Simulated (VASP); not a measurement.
Computed with LDA (Ceperley-Alder, Perdew-Zunger), VASP's LDA PAW potentials (set 64) (plane waves; VASP 6.6.1).

Input for VASP

### KPOINTS
```
Automatic mesh
0
Gamma
8 8 8
0 0 0
```

File POSCAR:
```
InP
1
    0.0000000000     2.7401132327     2.7401132327
    2.7401132327    -0.0000000000     2.7401132327
    2.7401132327     2.7401132327    -0.0000000000
In P
1 1
Direct
  0.0000000000   1.0000000000   0.0000000000
  0.2500000000   0.2500000000   0.2500000000
```

INCAR:
```
! general
SYSTEM  = InP
PREC    = Accurate
ENCUT   = 500   ! plane-wave cut-off (eV)
LREAL   = .FALSE.   ! projection in real space or not
LASPH   = .TRUE.   ! aspherical one-centre terms

! electronic loop
EDIFF   = 1E-6
NELM    = 100   ! most electronic steps
ALGO    = Normal   ! blocked Davidson
LMAXMIX = 4

! smearing
ISMEAR  = 0   ! Gaussian
SIGMA   = 0.05

! ions
IBRION  = 2
NSW     = 40
ISIF    = 3   ! ions, shape and volume
EDIFFG  = -0.02   ! ionic stop
PSTRESS = 200   ! kbar

! output
LWAVE   = .FALSE.
LCHARG  = .FALSE.
```

POTCAR, in this order: In_d P (LDA.64 set). Program: vasp_std.

Unless said otherwise, spin-orbit coupling is left out, though it shifts the bands of the heavy elements here.

Question: Predict the energy per atom (σ→0) and band gap (on the k-mesh).

Answer: 
```yaml
energy per atom (σ→0): -4.615 eV/atom
band gap (on the k-mesh): 1.20 eV
```

**OSZICAR**
```
...
DAV:   7    -0.923722626832E+01    0.70621E-01   -0.30142E-01  1015   0.587E+00    0.143E+00
DAV:   8    -0.923130217714E+01    0.59241E-02   -0.29497E-02  1047   0.263E+00    0.745E-01
DAV:   9    -0.923087963661E+01    0.42254E-03   -0.17748E-03  1005   0.775E-01    0.327E-01
DAV:  10    -0.923091332644E+01   -0.33690E-04   -0.22713E-04  1193   0.235E-01    0.164E-01
DAV:  11    -0.923090656229E+01    0.67642E-05   -0.12874E-04  1151   0.236E-01    0.169E-01
DAV:  12    -0.923089801339E+01    0.85489E-05   -0.22161E-05   919   0.687E-02    0.285E-02
DAV:  13    -0.923089803646E+01   -0.23064E-07   -0.23219E-06   750   0.113E-02
   1 F= -.40945441E+01 E0= -.40945441E+01  d E =-.409454E+01
```

The compound is InP in the zinc blende structure. It was relaxed first under an external pressure of 20 GPa, where real InP takes the rock-salt structure, so zinc blende is hypothetical here. With PSTRESS set, F and E0 in the last line of OSZICAR include the pressure-volume term; the energy per atom doesn't.
